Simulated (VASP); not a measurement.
Calculation: r2SCAN meta-GGA, VASP's PBE PAW potentials (set 64) (plane waves; VASP 6.6.1).

VASP ran on this input.

File POSCAR:
```
Zr2Si
1
   -3.3083851891     3.3083851891     2.6541504641
    3.3083851891    -3.3083851891     2.6541504641
    3.3083851891     3.3083851891    -2.6541504641
Zr Si
4 2
Direct
  0.1579016003   0.6579016003   0.8158032006
  0.8420983997   0.3420983997   0.1841967994
  0.6579016003   0.8420983997   0.5000000000
  0.3420983997   0.1579016003   0.5000000000
  0.7500000000   0.7500000000   0.0000000000
  0.2500000000   0.2500000000   0.0000000000
```

File KPOINTS_OPT:
```
k-points along high-symmetry lines
7
Line-mode
Reciprocal
  0.000000   0.000000   0.000000 ! GAMMA
  0.000000   0.000000   0.500000 ! X

  0.000000   0.000000   0.500000 ! X
 -0.500000   0.500000   0.500000 ! M

 -0.500000   0.500000   0.500000 ! M
  0.000000   0.000000   0.000000 ! GAMMA

  0.000000   0.000000   0.000000 ! GAMMA
  0.411158   0.411158  -0.411158 ! Z

 -0.411158   0.588842   0.411158 ! Z_0
 -0.500000   0.500000   0.500000 ! M

  0.000000   0.000000   0.500000 ! X
  0.250000   0.250000   0.250000 ! P

  0.250000   0.250000   0.250000 ! P
  0.000000   0.500000   0.000000 ! N

  0.000000   0.500000   0.000000 ! N
  0.000000   0.000000   0.000000 ! GAMMA
```

**KPOINTS**
```
Automatic mesh
0
Gamma
8 8 8
0 0 0
```

**INCAR**
```
PREC = Accurate
LEFG = .True.
NEDOS = 601   # DOS grid
ENCUT = 400
ISIF = 2
LORBIT = 11
ALGO = Normal   # blocked Davidson
EDIFF = 1E-7   # SCF stop (eV)
LMIXTAU = .True.
LWAVE = .False.
METAGGA = R2SCAN
LMAXMIX = 4   # l cut-off of mixed one-centre charges
LCHARG = .False.
LASPH = .True.
LREAL = .False.
SYSTEM = Zr2Si
ISMEAR = -5   # tetrahedra, Bloechl
NELM = 100
```

POTCAR, in this order: Zr_sv Si (PBE.64 set). Program: vasp_std.

For a metal the tetrahedron method with Blöchl corrections gives inexact stress and forces.

Q: What does the run give for the energy per atom (σ→0), largest force, band gap (over mesh and band path)?

A: 
```
Property                                                               Value
----------------------------------  ----------------------------------------
energy per atom (σ→0)                                        -18.925 eV/atom
band gap (over mesh and band path)  none (metal, semimetal or under 0.01 eV)
largest force                                                     0.086 eV/Å
```

**OSZICAR**
```
...
DAV:  21    -0.113547784977E+03   -0.15159E-05   -0.57129E-05  5236   0.406E-02    0.138E-02
DAV:  22    -0.113547773836E+03    0.11141E-04   -0.37379E-05  4076   0.378E-02    0.973E-03
DAV:  23    -0.113547774065E+03   -0.22861E-06   -0.23889E-06  5825   0.113E-02    0.527E-03
DAV:  24    -0.113547772809E+03    0.12557E-05   -0.20712E-06  4746   0.773E-03    0.231E-03
DAV:  25    -0.113547771484E+03    0.13249E-05   -0.89976E-07  3942   0.497E-03    0.693E-04
DAV:  26    -0.113547771435E+03    0.49391E-07   -0.73100E-08  2428   0.255E-03
   1 F= -.11354777E+03 E0= -.11354777E+03  d E =0.000000E+00
       N       E                     dE             ncg
```

The structure comes from a computed database's Zr2Si entry (I4/mcm); how it stands against other phases isn't given here. It was relaxed first.
